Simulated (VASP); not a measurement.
VASP input:

File KPOINTS:
```
Regular mesh
0
Gamma
10 10 6
0 0 0
```

### INCAR
```
ENCUT  =  480
IBRION  =  2
LORBIT  =  10
LMAXMIX  =  4
ISPIN  =  2   # spin-polarised
ISMEAR  =  1   # Methfessel-Paxton
LWAVE  =  F
MAGMOM  =  2*2.9 2*-0.1
NSW  =  40
SIGMA  =  0.1
ALGO  =  Normal   # blocked Davidson
NELM  =  100
GGA  =  PE   # PBE
EDIFFG  =  -0.01   # ionic stop
LREAL  =  F   # projection in real space or not
PSTRESS  =  150
EDIFF  =  1E-7   # SCF stop (eV)
LCHARG  =  F
SYSTEM  =  MnAs
PREC  =  Accurate
LASPH  =  T   # aspherical one-centre terms
ISIF  =  3
```

File POSCAR:
```
MnAs
1.0
  1.7395862031  -3.0130510935   0.0000000000
  1.7395862031   3.0130510935   0.0000000000
  0.0000000000   0.0000000000   5.2656317333
Mn As
2 2
Cartesian
  3.4791724062   0.0000000000   2.6328158667
  3.4791724062   0.0000000000   0.0000000000
  1.7395862031   1.0043523732   1.3164079333
  1.7395862031  -1.0043523732   3.9492238000
```

POTCAR, in this order: Mn_pv As (PBE.64 set). Program: vasp_std.

Problem. Write an equivalent input for the unnamed code.

Solution. One equivalent input (not run):
Unnamed-code input:
```yaml
crystal:
  lattice:
    - [1.7395862, -3.0130511, 0.0000000]
    - [1.7395862, 3.0130511, 0.0000000]
    - [0.0000000, 0.0000000, 5.2656317]
  atoms:
    - { symbol: Mn, position: [1.0000000, 1.0000000, 0.5000000], spin: 2.9 }
    - { symbol: Mn, position: [1.0000000, 1.0000000, 0.0000000], spin: 2.9 }
    - { symbol: As, position: [0.3333330, 0.6666670, 0.2500000], spin: -0.1 }
    - { symbol: As, position: [0.6666670, 0.3333330, 0.7500000], spin: -0.1 }
kpoints:
  mp_grid: { grid: [10, 10, 6] }
hamiltonian:
  xc: pbe
  pseudopotentials: { kind: paw }
magnetization: { spin_polarized: true }
scf:
  occupations: { method: methfessel_paxton, width: 0.1 }
  max_iter: 100
relax:
  max_steps: 40
  f_tol: 0.01
  cell: { p_target: 15 }
output: { forces: true, stress: true, eigenvalues: true }
```
What does not carry over: each code has its own PAW files, so the cut-off isn't converted (ENCUT is set for VASP's; basis.ecutwfc is left out, and the unnamed code then takes the one that its files recommend); the unnamed code stops its SCF on the density residual and VASP on the energy change (EDIFF).

The compound is MnAs in the NiAs type structure. This run relaxes it under an external pressure of 15 GPa. Symmetry was kept, so distortions that lower it aren't found.
